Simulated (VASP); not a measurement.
Consider the following.

```xyz
10
Lattice="4.6791 0.0000 0.0000 -2.3395 4.0522 0.0000 0.0000 0.0000 24.5903" Properties=species:S:1:pos:R:3 pbc="T T T"
Nb     0.0000     0.0000     7.9971
Nb     2.3395     1.3507     8.9522
Nb     0.0000     2.7015     9.9073
Nb     0.0000     0.0000    10.8625
Nb     2.3395     1.3507    11.8176
Nb     0.0000     2.7015    12.7727
Nb     0.0000     0.0000    13.7278
Nb     2.3395     1.3507    14.6829
Nb     0.0000     2.7015    15.6380
Nb     0.0000     0.0000    16.5931
```

Level of theory: PBE GGA, VASP's PBE PAW potentials (set 64) (plane waves; VASP). Settings: PREC = Normal, EDIFF = 1E-5, 400 eV cut-off, 7×7×1 Γ-centred mesh, first-order Methfessel-Paxton smearing of 0.10 eV, potentials Nb_sv.

Problem. The ions are relaxed. What does this cell relax into?

Solution. 
```xyz
10
Lattice="4.6791 0.0000 0.0000 -2.3395 4.0522 0.0000 0.0000 0.0000 24.5903" Properties=species:S:1:pos:R:3 pbc="T T T"
Nb     0.0000     0.0000     8.3085
Nb     2.3395     1.3507     9.0581
Nb     0.0000     2.7015     9.8520
Nb     0.0000     0.0000    10.8979
Nb     2.3395     1.3507    11.8464
Nb     0.0000     2.7015    12.7439
Nb     0.0000     0.0000    13.6924
Nb     2.3395     1.3507    14.7383
Nb     0.0000     2.7015    15.5321
Nb     0.0000     0.0000    16.2818
```

Problem. How much energy does the relaxation gain?

Solution. The energy (σ→0) changes by -72.0 meV/atom, in 19 ionic steps.

```tsv
step	E(σ→0) (eV)	max force (eV/Å)	pressure (GPa)	volume (Å³)
1	-95.7236	1.714	-3.51	466.25
2	-96.0872	1.257	-2.96	466.25
3	-96.2740	0.928	-1.57	466.25
4	-96.2904	0.535	-2.02	466.25
5	-96.2920	0.610	-1.94	466.25
6	-96.3518	0.439	-1.75	466.25
7	-96.4021	0.535	-1.24	466.25
8	-96.4037	0.479	-1.32	466.25
9	-96.4313	0.211	-1.08	466.25
10	-96.4332	0.172	-1.00	466.25
11	-96.4407	0.101	-0.89	466.25
12	-96.4416	0.078	-0.84	466.25
13	-96.4416	0.073	-0.82	466.25
14	-96.4430	0.040	-0.72	466.25
15	-96.4430	0.044	-0.70	466.25
16	-96.4429	0.067	-0.68	466.25
17	-96.4430	0.059	-0.70	466.25
18	-96.4430	0.034	-0.67	466.25
19	-96.4432	0.013	-0.68	466.25
```

The cell is a thin slab with vacuum, built from Nb (bcc): (111) face.
